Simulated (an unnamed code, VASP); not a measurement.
# Mo2N: VASP beside the unnamed code, part 2 of 2

Aim: how closely do two programs agree when they are given the same cell, functional and k mesh? The cell is taken from a series of runs on this material, whose earlier steps may have relaxed, scaled, displaced or heated it; both programs get it as it stands.

VASP 6.6.1 and the unnamed code.

So far: Starting point; VASP: zone-centre phonons, PBE.

## 3. The unnamed code: zone-centre phonons, PBE

Level of this step: the unnamed code beside VASP: Kohn-Sham DFT, plane waves, PBE (unnamed code).

The unnamed code runs on its PAW soft_1 files.

The same cell, functional, mesh and smearing now go to the unnamed code, which takes its cutoff from its data sets.

input.yaml

```yaml
crystal:
  lattice:
    - [2.8011454422, 0.0, 0.0]
    - [-1.4005727211, 2.4258631126, 0.0]
    - [0.0, 0.0, 28.6]
  atoms:
    - { symbol: "N", position: [0.0, 0.0, 0.3496503497] }
    - { symbol: Mo, position: [0.3333333333, 0.6666666667, 0.3982745419] }
    - { symbol: Mo, position: [0.6666666667, 0.3333333333, 0.3010261574] }
  periodic: [true, true, false]
kpoints:
  mp_grid: { grid: [18, 18, 1] }
hamiltonian:
  xc: pbe
  pseudopotentials: { kind: paw, paw: { folder: soft_1 } }
scf:
  occupations: { method: methfessel_paxton, width: 0.2 }
output:
  eigenvalues: true
phonons:
  method: dfpt
```

Started as:

```sh
$ dft run input.yaml --threads 4 --pin off --max-ram 16384MiB --backend cpu --events-out ev --progress --plain --runs-dir out
```

Numbers of over 12 decimals in the logs are rounded to 6 here.

Output:

```text
Warning: crystal.symmetry: narrowed to the stabiliser of the run's FFT grids — unitary ops 12 → 6. A phonons.method: dfpt run fills in the rows of the dynamical matrix that it does not solve by its symmetry operations, which is exact only for operations that map its FFT grids onto themselves: filled in by any other, the frequencies could depend on the order in which like atoms are typed, or, by more than the grids' own error, on where the crystal sits among the grids' points. Excluded: 6 operations. The run can therefore solve more perturbations, solve them on more k-points, or both, and cost more. [rest of the remark cut]
Engine: dft, aarch64-unknown-linux-gnu
Pseudopotentials: kind: paw
Pseudopotential: N, paw, valence charge 5, recommended cutoff 420 eV (normal), soft_1/N.paw
Pseudopotential: Mo, paw, valence charge 14, recommended cutoff 420 eV (normal), soft_1/Mo.paw
Functional definition: PBE
  parameter kappa = 0.804
  parameter beta = 0.066725
  exchange = pbe_x(kappa = kappa, mu = beta*pi^2/3)
  correlation = pbe_c(beta = beta)
Crystal: 3 atoms, lattice volume = 194.343 Å³
Basis set: ecut = 420 eV, 3839 PW (Γ), exchange–correlation on 40×40×384 points (8 copies of the dense FFT grid, shifted against one another)
Bands: 21, of which v1, the nominal top of the filled ones, is band 17 counted from 1 (16 counted from 0)
Symmetry: 12 space group operations
k-points: 91 of 324 (irreducible under 2 space group operations, time reversal used)
Non-local potential: N, projectors of the file, l = 0: 2, l = 1: 2, l = 2: 1
Non-local potential: Mo, projectors of the file, l = 0: 3, l = 1: 2, l = 2: 2, l = 3: 1
PAW form: soft (Blöchl's): semilocal exchange-correlation on the pseudo side does not see the compensation charge
PAW one-centre angular grid: N, 110 points (default); XC on 64 Gauss nodes
PAW one-centre angular grid: Mo, 590 points (default); XC on 64 Gauss nodes
Initial density: superposition of atomic densities (neutral atoms: chi_scale 0, normalization atom)
Initial wavefunctions: pseudopotential atomic-orbital guess
Functional: x = pbe(κ = 0.804, μ = 0.219515), c = pbe(β = 0.066725)
SCF iter   1: F=—  HF=-10297.588821 eV  |F-HF|=—  |Δ(HF+E_count)|=         —  Δρ=7.72e-2  dr2=1.58e1  ethr=3.10e-3  ⟨swp⟩=11.6  Hψ=15480  notcnv=0
preconditioner: auto → LDOS  [metal: Δε(μ)=0.042 eV  Ē_g=8.032 eV  σ=0.200 eV  W_gap=0.18  n_scr=18 (ndim 8)  ℏωp=11.0 eV  f_vac=0.733  D(μ)=2.07/eV (n_scr^D=12)  β→1.0]
SCF iter   2: F=—  HF=-10294.854228 eV  |F-HF|=—  |Δ(HF+E_count)|=    2.73e0  S|Δr|=    0.00e0  Δρ=5.23e-2  dr2=5.17e0  ethr=3.10e-3  ⟨swp⟩=11.1  Hψ=24508  notcnv=0
automatic band count: the SCF goes on with 25 bands, as 21 were too few: they end inside the smearing window of the response
SCF iter   3: F=—  HF=-10293.925408 eV  |F-HF|=—  |Δ(HF+E_count)|=   9.29e-1  S|Δr|=    0.00e0  Δρ=8.43e-3  dr2=1.89e-1  ethr=3.10e-3  ⟨swp⟩=4.0  Hψ=6714  notcnv=0  defer=146
SCF iter   4: F=—  HF=-10293.895408 eV  |F-HF|=—  |Δ(HF+E_count)|=   3.00e-2  S|Δr|=    0.00e0  Δρ=1.39e-3  dr2=4.14e-3  ethr=5.74e-4  ⟨swp⟩=3.4  Hψ=5428  notcnv=0  defer=155
SCF iter   5: F=—  HF=-10293.895284 eV  |F-HF|=—  |Δ(HF+E_count)|=   1.24e-4  S|Δr|=    0.00e0  Δρ=4.84e-4  dr2=4.70e-4  ethr=1.26e-5  ⟨swp⟩=3.9  Hψ=4944  notcnv=0  defer=155
SCF iter   6: F=—  HF=-10293.895404 eV  |F-HF|=—  |Δ(HF+E_count)|=   1.20e-4  S|Δr|=    0.00e0  Δρ=1.52e-4  dr2=1.00e-4  ethr=1.42e-6  ⟨swp⟩=4.1  Hψ=5088  notcnv=0  defer=155
SCF iter   7: F=—  HF=-10293.895394 eV  |F-HF|=—  |Δ(HF+E_count)|=   9.84e-6  S|Δr|=    0.00e0  Δρ=4.66e-5  dr2=5.12e-6  ethr=3.04e-7  ⟨swp⟩=3.7  Hψ=4606  notcnv=0  defer=155
SCF iter   8: F=—  HF=-10293.895398 eV  |F-HF|=—  |Δ(HF+E_count)|=   3.56e-6  S|Δr|=    0.00e0  Δρ=1.63e-5  dr2=1.13e-6  ethr=1.55e-8  ⟨swp⟩=3.6  Hψ=4961  notcnv=0  defer=155
SCF iter   9: F=—  HF=-10293.895547 eV  |F-HF|=—  |Δ(HF+E_count)|=   1.49e-4  S|Δr|=    0.00e0  Δρ=6.12e-6  dr2=1.67e-7  ethr=3.43e-9  ⟨swp⟩=3.4  Hψ=3751  notcnv=0  defer=155
SCF iter  10: F=—  HF=-10293.895547 eV  |F-HF|=—  |Δ(HF+E_count)|=   1.32e-8  S|Δr|=    0.00e0  Δρ=1.28e-6  dr2=5.28e-9  ethr=5.05e-10  ⟨swp⟩=3.7  Hψ=4262  notcnv=0  defer=155
SCF iter  11: F=—  HF=-10293.895547 eV  |F-HF|=—  |Δ(HF+E_count)|=   1.92e-8  S|Δr|=    0.00e0  Δρ=3.74e-7  dr2=1.92e-10  ethr=1.60e-11  ⟨swp⟩=4.0  Hψ=5018  notcnv=0  defer=155
SCF iter  12: F=-10293.895547 eV  HF=-10293.895547 eV  |F-HF|=1.16e-10  |Δ(HF+E_count)|=  7.04e-10  S|Δr|=    0.00e0  Δρ=5.67e-8  dr2=4.08e-12  ethr=1.00e-12  ⟨swp⟩=23.3  Hψ=23958  notcnv=0
SCF 1 converged in 12 iterations: F = -10293.895547 eV  dr2 = 4.08e-12
  greatest PAW one-centre occupation: 0.999 electrons in one spin orbital (limit 2), on the Mo atom at site 2 (counted from 0), in its partial waves of l = 0
DFPT response loops at Γ: preconditioner auto → none (partly filled bands, converged f_vac=0.740); β = 0.50; Broyden in place of MSR1
SCF converged after 12 iterations
Stability not checked: this state was not tested for a lower state beside it, because cold or Methfessel-Paxton smearing, or corrected tetrahedra, fill the levels in a way that the test cannot read (fill_not_monotonic; see scf.lower_state_search)
Free energy (F): -10293.895547 eV
Harris-Foulkes:  -10293.895547 eV  (|F-HF|=1.16e-10)
Internal energy: -10293.893060 eV  (E = F + TS)
E sigma→0 (E₀):  -10293.894925 eV
Entropy (-TS):   -0.002487 eV (-0.829 meV/atom)
Fermi energy:    -5.049373 eV
--- Per-component energies (eV) ---
  E_band       = -927.480064
  E_kinetic    = 970.905176
  E_local      = -82718.236276  (includes V_loc(G=0)·N_el)
  E_nonlocal   = 333.071694
  E_hartree    = 40668.685067
  E_xc         = -409.253386
  E_vxc        = -511.269603  (∫ρ·V_xc dr)
  E_paw        = -6551.615868  (= ΣΔE_a)
  E_vpaw       = -339.322173  (= ΣTr[D̂ρ^β])
  E_aug_tail   = 0.000997  (compensation charges beyond the density's cutoff)
  E_ewald      = 37412.549536
  E_smearing   = -0.002487  (= −TS)
  E_closure    = 0.000000  (closes the sum)
  Σ components = -10293.895547   (vs F -10293.895547, Δ=0.00e0)
--- Band table (eV; the first three rows and the last of 91) ---
  k-point 0: bands = [... 13 lower, -6.2744, -6.2744, -6.0924, -5.9711, -5.4658, -4.6433, -4.6433, -4.1714, ... 4 higher]
  k-point 1: bands = [... 13 lower, -6.5526, -6.1736, -6.0315, -5.9923, -5.5103, -4.7452, -4.7286, -4.0584, ... 4 higher]
  k-point 2: bands = [... 13 lower, -7.0274, -6.2691, -5.9508, -5.8760, -5.4051, -4.8125, -4.8040, -3.8847, ... 4 higher]
  k-point 90: bands = [... 13 lower, -6.9279, -6.5944, -6.2322, -4.9877, -3.8414, -3.4605, -2.3679, -2.2374, ... 4 higher]
  ° read free of the cell's end (the report's vacuum.weakly_bound_levels)
--- Phonons (Γ-DFPT): 6 representative perturbations + reference, on 91 of 324 k-points (Σ response iterations 32) ---
  ASR residual: 4.547e-5 → 0.000e0 eV/Å²; symmetrization residual: 5.628e-6 eV/Å²
  The last average, over the group as it would stand without the narrowing to the FFT grids, took up to 5.961e-7 eV/Å² of the zone centre's force constants
  ASR residual per site (eV/Å²): 4.55e-5 4.38e-5 4.16e-5
  Γ frequencies (cm⁻¹): 0.00 0.00 0.00 123.78 123.78 178.93 252.15 252.15 592.54
  non-analytic LO–TO correction: not included (Born effective charges unavailable; polar crystals: no LO–TO splitting at Γ)
```

Wall time 91 s (4 threads of Arm Neoverse V1, shared host); peak memory 1.3 GiB.

## 4. Comparison

Known differences besides the potentials themselves: the unnamed code cuts the interaction across the vacuum, VASP repeats the sheet without a dipole correction; the cutoff is 420 eV in the unnamed code and 600 eV in VASP. Total energies have different zeros and are not compared.

The two programs side by side:

```csv
quantity,unnamed code,VASP,difference
optical mode 1 to 2 (cm⁻¹),123.8,124.0,-0.14 %
optical mode 3 (cm⁻¹),178.9,180.3,-0.74 %
optical mode 4 to 5 (cm⁻¹),252.2,254.0,-0.71 %
optical mode 6 (cm⁻¹),592.5,594.3,-0.29 %
```

Modes are paired by rising frequency, not by their patterns, so a pair may set unlike modes beside each other; they are those without the splitting of longitudinal modes. Where the cell holds vacuum, a pressure given here is an average over it and none of the material.

## 5. What came out

```
r.m.s. difference of the optical zone-centre modes, each program's sorted by frequency (zone-centre phonons, PBE) : 1.4 cm⁻¹
difference in optical mode 3 (zone-centre phonons, PBE)                                                           : -0.7 %
```

In words: The r.m.s. difference of the optical zone-centre modes, each program's sorted by frequency is 1.4 cm⁻¹ (zone-centre phonons, PBE). Among the rows given in per cent, the largest difference of the zone-centre phonons, PBE pair is in optical mode 3, -0.7 %. How closely two codes agree says nothing of how well the functional describes the real material.

[Lines on the potential files, build, host, timing and source positions are cut from VASP's logs without a mark.]

[Logs are printed without paths, hosts, clocks, repeated set-up lines and the standing remarks that a program may print on its own settings, such as how far it seeks lower states.]

[Hosts, paths, dates, database ids (printed as entryN), source tags and the programs' standing remarks are cut or masked in the printed files.]

[VASP runs that did not converge can be left out without a line of their own.]
